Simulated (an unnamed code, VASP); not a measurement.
# Hf2CO2 (Hf2CO2 MXene monolayer) in two plane-wave programs

Wanted: the spread between two codes on one cell, functional and k mesh. Of the first pair: The structure shown is the start of the unnamed-code relaxation below; VASP solves that cell, so the two are compared at the walk's first step.

Program: the unnamed code. Level of theory: plane waves, with VASP 6.6.1 beside it; r2SCAN with D4. Results are calculated unless marked as measured.

### Step 1. Set-up

The cell holds 5 atoms: 2 O, 2 Hf and 1 C. Its edges and angles: a = 3.289 Å, b = 3.289 Å, c = 40.953 Å, α = 90.0°, β = 90.0°, γ = 120.0°. Vacuum lies along c.

### Step 2. The unnamed code: relaxation, r2SCAN with D4

The unnamed code runs on its default PAW (the set named soft_2) files.

The two programs are compared at the cell with which this relaxation starts, whose forces are those of its first step.

The input, input.yaml:

```yaml
crystal:
  lattice:
    - [3.289, 0.0, 0.0]
    - [-1.6445, 2.848357553, 0.0]
    - [0.0, 0.0, 40.9529467957]
  atoms:
    - { symbol: O, position: [0.3333333333, 0.6666666667, 0.4395288107] }
    - { symbol: Hf, position: [0.6666666667, 0.3333333333, 0.4683111504] }
    - { symbol: C, position: [0.0, 0.0, 0.5] }
    - { symbol: Hf, position: [0.3333333333, 0.6666666667, 0.5316888496] }
    - { symbol: O, position: [0.6666666667, 0.3333333333, 0.5604711893] }
  periodic: [true, true, false]
kpoints:
  mp_grid: { grid: [12, 12, 1] }
hamiltonian:
  xc: r2scan
  dispersion: d4
scf:
  occupations: { method: fermi_dirac, width: 0.05 }
  convergence: { dr2_threshold: 1.0e-09 }
relax:
  f_tol: 0.004
  max_steps: 90
  cell: {}
output:
  write_potential: true
  write_density: true
  volumetric_format: npy
```

Started as:

```
> dft run input.yaml --threads 4 --pin off --max-ram 6144MiB --backend cpu --events-out ev --progress --plain --runs-dir out
```

Numbers of over 12 decimals in the logs are rounded to 6 here.

The program printed:

```text
Warning: relax.cell: scf.convergence.dr2_threshold = 1e-9 eV is looser than the 2.23622978781e-10 eV advised for a relaxation that steers and ends on the stress (1e-10 eV for each atom of the cell: 5, times the square of relax.cell.stress_2d_tol = 0.05 N/m over 15.0 Å (the atoms' height at the walk's start and 5 Å past either face), 3.344e-2 GPa, over a crystal's default 0.05). What an SCF threshold leaves in a stress goes as its square root, and in the free energy as the threshold itself, and one threshold admits the most on a small cell: [figures from the program's tests cut] Set scf.convergence.dr2_threshold to 2.23622978781e-10 eV or tighter. [rest of the remark cut]
Engine: dft, x86_64-unknown-linux-gnu
Pseudopotentials: kind: paw
Pseudopotential: O, paw, valence charge 6, recommended cutoff 500 eV (meta_gga), O.paw
Pseudopotential: Hf, paw, valence charge 26, recommended cutoff 500 eV (meta_gga), Hf.paw
Pseudopotential: C, paw, valence charge 4, recommended cutoff 500 eV (meta_gga), C.paw
Functional definition: r2SCAN
  parameter k0 = 0.174
  parameter k1 = 0.065
  parameter a1 = 4.9479
  exchange = r2scan_x(k0 = k0, k1 = k1, a1 = a1)
  correlation = r2scan_c
Crystal: 5 atoms, lattice volume = 383.657 Å³
Basis set: ecut = 500 eV, 9563 PW (Γ), exchange–correlation on 96×96×1200 points (64 copies of the dense FFT grid, shifted against one another)
Bands: 41, of which v1, the nominal top of the filled ones, is band 34 counted from 1 (33 counted from 0)
Symmetry: 12 space group operations
Space group: P-3m1 (ITA 164), of the structure as read, at distance tolerance 7.3e-5 Å
k-points: 19 of 144
Non-local potential: O, projectors of the file, l = 0: 2, l = 1: 2, l = 2: 1
Non-local potential: Hf, projectors of the file, l = 0: 3, l = 1: 2, l = 2: 2, l = 3: 3
Non-local potential: C, projectors of the file, l = 0: 2, l = 1: 2, l = 2: 1
PAW form: soft (Blöchl's): semilocal exchange-correlation on the pseudo side does not see the compensation charge
PAW frozen core: O, regenerated for the run's functional (the file was generated under x = pbe(κ = 0.804, μ = 0.219515), c = pbe(β = 0.066725))
PAW frozen core: Hf, regenerated for the run's functional (the file was generated under x = pbe(κ = 0.804, μ = 0.219515), c = pbe(β = 0.066725))
PAW frozen core: C, regenerated for the run's functional (the file was generated under x = pbe(κ = 0.804, μ = 0.219515), c = pbe(β = 0.066725))
PAW one-centre angular grid: O, 302 points (default); XC on 160 Gauss nodes
PAW one-centre angular grid: Hf, 974 points (default); XC on 160 Gauss nodes
PAW one-centre angular grid: C, 302 points (default); XC on 239 of its mesh's 2573 points in the sphere
Initial density: superposition of atomic densities (neutral atoms: chi_scale 0, normalization atom), corrected by the library's trained network
Initial wavefunctions: pseudopotential atomic-orbital guess
Functional: x = r2scan, c = r2scan; τ floored in thin density (d = 2e-4 eV/Å³)
SCF iter   1: F=—  HF=-32861.257108 eV  |F-HF|=—  |Δ(HF+E_count)|=         —  Δρ=5.43e-3  dr2=1.34e-1  dr2_τ=3.27e-1  ethr=1.77e-3  ⟨swp⟩=12.6  Hψ=4790  notcnv=0  defer=13
preconditioner: auto → Resta (q_TF=auto, 2.045 Å⁻¹)  ε∞=1.7  [insulator: Δε(μ)=1.106 eV  Ē_g=18.224 eV  σ=0.050 eV  W_gap=1.00  n_scr=26 (ndim 8)  ℏωp=15.2 eV  f_vac=0.814  D(μ)=0.00/eV (n_scr^D=0)  ε∞_Penn≈1.7  vacuum switching on, ρ_ref=2.4e-2 e/Å³]
SCF iter   2: F=—  HF=-32861.304583 eV  |F-HF|=—  |Δ(HF+E_count)|=   4.75e-2  Δρ=3.76e-3  dr2=4.78e-2  dr2_τ=9.00e-3  ethr=1.97e-4  ⟨swp⟩=4.1  Hψ=2207  notcnv=0  defer=30
SCF iter   3: F=—  HF=-32861.303227 eV  |F-HF|=—  |Δ(HF+E_count)|=   1.36e-3  Δρ=1.86e-3  dr2=1.89e-2  dr2_τ=1.29e-3  ethr=7.03e-5  ⟨swp⟩=3.2  Hψ=1650  notcnv=0  defer=30
SCF iter   4: F=—  HF=-32861.302107 eV  |F-HF|=—  |Δ(HF+E_count)|=   1.12e-3  Δρ=8.35e-4  dr2=1.56e-3  dr2_τ=2.39e-4  ethr=2.78e-5  ⟨swp⟩=3.4  Hψ=1613  notcnv=0  defer=30
SCF iter   5: F=—  HF=-32861.302835 eV  |F-HF|=—  |Δ(HF+E_count)|=   7.28e-4  Δρ=3.11e-4  dr2=3.18e-4  dr2_τ=2.49e-5  ethr=2.30e-6  ⟨swp⟩=3.4  Hψ=1890  notcnv=0  defer=30
SCF iter   6: F=—  HF=-32861.302959 eV  |F-HF|=—  |Δ(HF+E_count)|=   1.24e-4  Δρ=8.47e-5  dr2=2.14e-5  dr2_τ=3.12e-6  ethr=4.67e-7  ⟨swp⟩=2.6  Hψ=1391  notcnv=0  defer=30
[...]
SCF iter   6: F=-32862.453847 eV  HF=-32862.453847 eV  |F-HF|=3.64e-11  |Δ(HF+E_count)|=   1.59e-9  Δρ=2.56e-7  dr2=1.38e-10  dr2_τ=4.30e-11  ethr=1.47e-12  ⟨swp⟩=10.7  Hψ=5842  notcnv=0
SCF 7 converged in 6 iterations: F = -32862.453847 eV  dr2 = 1.38e-10
relax step   7: F+E_penalty+E_count = -32862.45384741 eV  Δ(F+E_penalty+E_count) = -9.431e-6 eV  max|allowed force component| = 8.888e-4 eV/Å  Δτ_max = 0.0005 Å  P = -0.004 N/m  Ω = 375.960 Å³  energy of the carried Pulay correction = +3.736e-4 eV  fix = [c, alpha, beta]  reactions: c -0.000 N/m  (6 SCF iters, accepted)
Initial wavefunctions: pseudopotential atomic-orbital guess (no wavefunctions were taken with the density)
iter 1 solved again at ethr=1.37e-7 eV; its pass at ethr=3.10e-3 eV (dr2=9.32e-5 eV) is discarded
SCF iter   1: F=—  HF=-32862.453441 eV  |F-HF|=—  |Δ(HF+E_count)|=         —  Δρ=2.02e-5  dr2=1.47e-7  dr2_τ=6.28e-7  ethr=1.37e-7  ⟨swp⟩=6.8  Hψ=8832  notcnv=0
preconditioner: auto → Resta (q_TF=auto, 2.052 Å⁻¹)  ε∞=1.7  [insulator: Δε(μ)=1.271 eV  Ē_g=18.353 eV  σ=0.050 eV  W_gap=1.00  n_scr=26 (ndim 8)  ℏωp=15.3 eV  f_vac=0.820  D(μ)=0.00/eV (n_scr^D=0)  ε∞_Penn≈1.7  vacuum switching on, ρ_ref=2.4e-2 e/Å³]
SCF iter   2: F=—  HF=-32862.453412 eV  |F-HF|=—  |Δ(HF+E_count)|=   2.86e-5  Δρ=1.03e-5  dr2=4.55e-8  dr2_τ=4.72e-8  ethr=2.16e-10  ⟨swp⟩=4.9  Hψ=2621  notcnv=0
SCF iter   3: F=—  HF=-32862.453412 eV  |F-HF|=—  |Δ(HF+E_count)|=   1.02e-7  Δρ=3.21e-6  dr2=3.33e-8  dr2_τ=5.76e-9  ethr=6.69e-11  ⟨swp⟩=3.2  Hψ=1586  notcnv=0
SCF iter   4: F=-32862.453412 eV  HF=-32862.453412 eV  |F-HF|=0.00e0  |Δ(HF+E_count)|=   3.57e-9  Δρ=7.54e-7  dr2=9.60e-10  dr2_τ=5.38e-10  ethr=1.47e-12  ⟨swp⟩=18.4  Hψ=9008  notcnv=0
SCF 8 converged in 4 iterations: F = -32862.453412 eV  dr2 = 9.60e-10
relax step   8: F+E_penalty+E_count = -32862.45341225 eV  Δ(F+E_penalty+E_count) = +4.352e-4 eV  max|allowed force component| = 7.750e-4 eV/Å  Δτ_max = 0.0000 Å  P = +0.004 N/m  Ω = 375.960 Å³  fix = [c, alpha, beta]  reactions: c +0.000 N/m  stress off target by 4.22e-3 N/m on what of the cell is left free  SCF on the basis re-selected at this cell (its energy is not comparable with the rows above)  (4 SCF iters)
basis re-selected at this cell: Δ(F+E_penalty+E_count) = +4.352e-4 eV, ΔP = +0.008 N/m vs the last step (what re-selecting the basis moved, of the pressure what is left beyond the Pulay correction that the steps carried, after the strain that the cell walked since its last selection, with what the two solves' SCF thresholds leave and, on support functions, any second-order correction that the steps lacked; it is no m [...]
WARN: The output density's exchange-correlation potential varies sharply where the density is thin. Do not read a vacuum level from v_tot or v_xc, or from such a field of the output density. On a cell that repeats whose density bears no net charge and no dipole along the vacuum's axis use v_es (v_loc + v_h of the components); under efield.dipole_correction with no amplitude use v_es + v_field, which holds any externa [...]
SCF converged after 4 iterations
Free energy (F): -32862.453412 eV
Harris-Foulkes:  -32862.453412 eV  (|F-HF|=0.00e0)
Internal energy: -32862.453412 eV  (E = F + TS)
E sigma→0 (E₀):  -32862.453412 eV
Entropy (-TS):   -0.000000 eV (-0.000 meV/atom)
Fermi energy:    -4.810447 eV
--- Per-component energies (eV) ---
  E_band       = -1503.252852
  E_kinetic    = 1286.425649
  E_local      = -393622.713974  (includes V_loc(G=0)·N_el)
  E_nonlocal   = -2373.825094
  E_hartree    = 195631.288016
  E_xc         = -762.203525
  E_vxc        = -864.910769  (∫ρ·V_xc dr)
  E_paw        = -14324.729510  (= ΣΔE_a)
  E_vpaw       = 2763.268981  (= ΣTr[D̂ρ^β])
  E_aug_tail   = 0.002047  (compensation charges beyond the density's cutoff)
  E_vtau       = 45.922741  (kinetic-family band-sum trace: ∫τ·v_τ [+ j·A + Jᵃ·Aᵃ] dr)
  E_ewald      = 181303.002032
  E_disp       = -0.253441  (pairwise vdW)
  E_core_change = 0.554388  (= ΣΔE_core)
  E_smearing   = -0.000000  (= −TS)
  E_closure    = 0.000000  (closes the sum)
  Σ components = -32862.453412   (vs F -32862.453412, Δ=0.00e0)
--- Forces (eV/Å), atoms counted from 1 ---
  atom   1  O     -0.00000000     0.00000000     0.00010174
  atom   2  Hf     0.00000000     0.00000000    -0.00077496
  atom   3  C      0.00000000     0.00000000     0.00000000
  atom   4  Hf     0.00000000    -0.00000000     0.00077496
  atom   5  O      0.00000000    -0.00000000    -0.00010174
  max |Σ_I F_I| component: 8.13e-20 eV/Å
--- 2D stress c σ (N/m, compression-positive) ---
        0.004218      -0.000000      -0.000000
        0.000000       0.004218       0.000000
       -0.000000       0.000000       0.000000
  P = ½ c Tr σ = 0.0042 N/m
--- Band table (eV; the first three rows and the last of 19) ---
  k-point 0: bands = [... 30 lower, -9.9916, -6.8817, -5.4252, -5.4252, -2.8564, -2.8564, -2.5152, -1.1400, ... 3 higher]
  k-point 1: bands = [... 30 lower, -9.8680, -6.7304, -6.0193, -5.6807, -2.9225, -2.5278, -2.3636, -1.0904, ... 3 higher]
  k-point 2: bands = [... 30 lower, -9.6321, -7.1467, -6.5266, -6.1455, -3.3105, -1.9225, -1.9079, -0.9857, ... 3 higher]
  k-point 18: bands = [... 30 lower, -9.5981, -8.0292, -8.0135, -8.0135, -2.5332, -1.4958, -1.4958, -0.5535, ... 3 higher]
  the weakly bound empty levels are not read free of the cell's end (no_gap_told)
--- Relaxed structure (7 steps of the walk, 7 accepted, 1 SCFs on fresh bases) ---
  F+E_penalty+E_count = -32862.45341225 eV   max|allowed force component| = 7.750e-4 eV/Å   (the final SCF, on the basis selected at the relaxed cell)
  cell:  # Å, volume = 375.9603 Å³
    - [3.255840, 0.0, 0]
    - [-1.627920, 2.819640, 0]
    - [0, 0, 40.9529467957]
  atoms:
    - { symbol: O, position: [0.333333, 0.666667, 0.443921] }
    - { symbol: Hf, position: [0.666667, 0.333333, 0.466406] }
    - { symbol: C, position: [0, 0, 0.5] }
    - { symbol: Hf, position: [0.333333, 0.666667, 0.533594] }
    - { symbol: O, position: [0.666667, 0.333333, 0.556079] }
```

Elapsed: 65 s, on 4 threads of Intel Xeon Platinum 8488C (Sapphire Rapids), shared host; peak memory 1.6 GiB.

(Continued in part 2 of 2.)

[Lines on the potential files, build, host, timing and source positions are cut from VASP's logs without a mark.]

[Logs are printed without paths, hosts, clocks, repeated set-up lines and the standing remarks that a program may print on its own settings, such as how far it seeks lower states.]

[Hosts, paths, dates, database ids (printed as entryN), source tags and the programs' standing remarks are cut or masked in the printed files.]

[VASP runs that did not converge can be left out without a line of their own.]
